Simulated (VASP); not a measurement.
Method: PBE GGA, VASP's PBE PAW potentials (set 64) (plane waves; VASP).

The input files of a VASP run:

**POSCAR**
```
NaF
1
    0.0000000000     2.2673790000     2.2673790000
    2.2673790000     0.0000000000     2.2673790000
    2.2673790000     2.2673790000     0.0000000000
Na F
1 1
Direct
  0.0000000000   0.0000000000   0.0000000000
  0.5000000000   0.5000000000   0.5000000000
```

**INCAR**
```
# general
SYSTEM = NaF
PREC   = Accurate
ENCUT  = 400   # plane-wave cut-off (eV)
LREAL  = .False.   # projection in real space or not
LASPH  = .True.   # aspherical one-centre terms

# electronic loop
EDIFF  = 1E-6   # SCF stop (eV)
NELM   = 100
ALGO   = Normal   # blocked Davidson

# smearing
ISMEAR = 0   # Gaussian
SIGMA  = 0.01

# functional
GGA    = PE

# ions
ISIF   = 2

# output
LWAVE  = .False.
LCHARG = .False.
```

KPOINTS:
```
Regular mesh
0
gamma
  10 10 10
```

POTCAR, in this order: Na_pv F (PBE.64 set). Program: vasp_std.

At this cut-off the stress carries a Pulay error, which pulls relaxed volumes low.

Predict the energy per atom (σ→0), pressure, band gap (on the k-mesh).

- energy per atom (σ→0) = -412.1 kJ/mol-atom
- band gap (on the k-mesh) = 6.68 eV
- pressure = -1.67 GPa (the Pulay error sets the sign: this cell is smaller than PBE's equilibrium one, so the pressure at a converged cut-off is positive)

### OSZICAR
```
...
DAV:   6    -0.855495368195E+01    0.83433E+00   -0.33286E+00  1289   0.183E+01    0.182E+00
DAV:   7    -0.854298585460E+01    0.11968E-01   -0.25819E-02  1061   0.260E+00    0.107E+00
DAV:   8    -0.854189876517E+01    0.10871E-02   -0.23977E-02  1037   0.374E+00    0.982E-02
DAV:   9    -0.854261218254E+01   -0.71342E-03   -0.29550E-03  1175   0.596E-01    0.535E-02
DAV:  10    -0.854258655102E+01    0.25632E-04   -0.25658E-04  1088   0.260E-01    0.874E-03
DAV:  11    -0.854258757376E+01   -0.10227E-05   -0.86336E-06  1163   0.473E-02    0.316E-03
DAV:  12    -0.854258782112E+01   -0.24736E-06   -0.69842E-07  1055   0.116E-02
   1 F= -.85425878E+01 E0= -.85425878E+01  d E =-.232151E-35
```

The structure is a computed database's rock-salt NaF entry with its cell rescaled; how it stands against other phases isn't given here. The cell was not relaxed at this level.
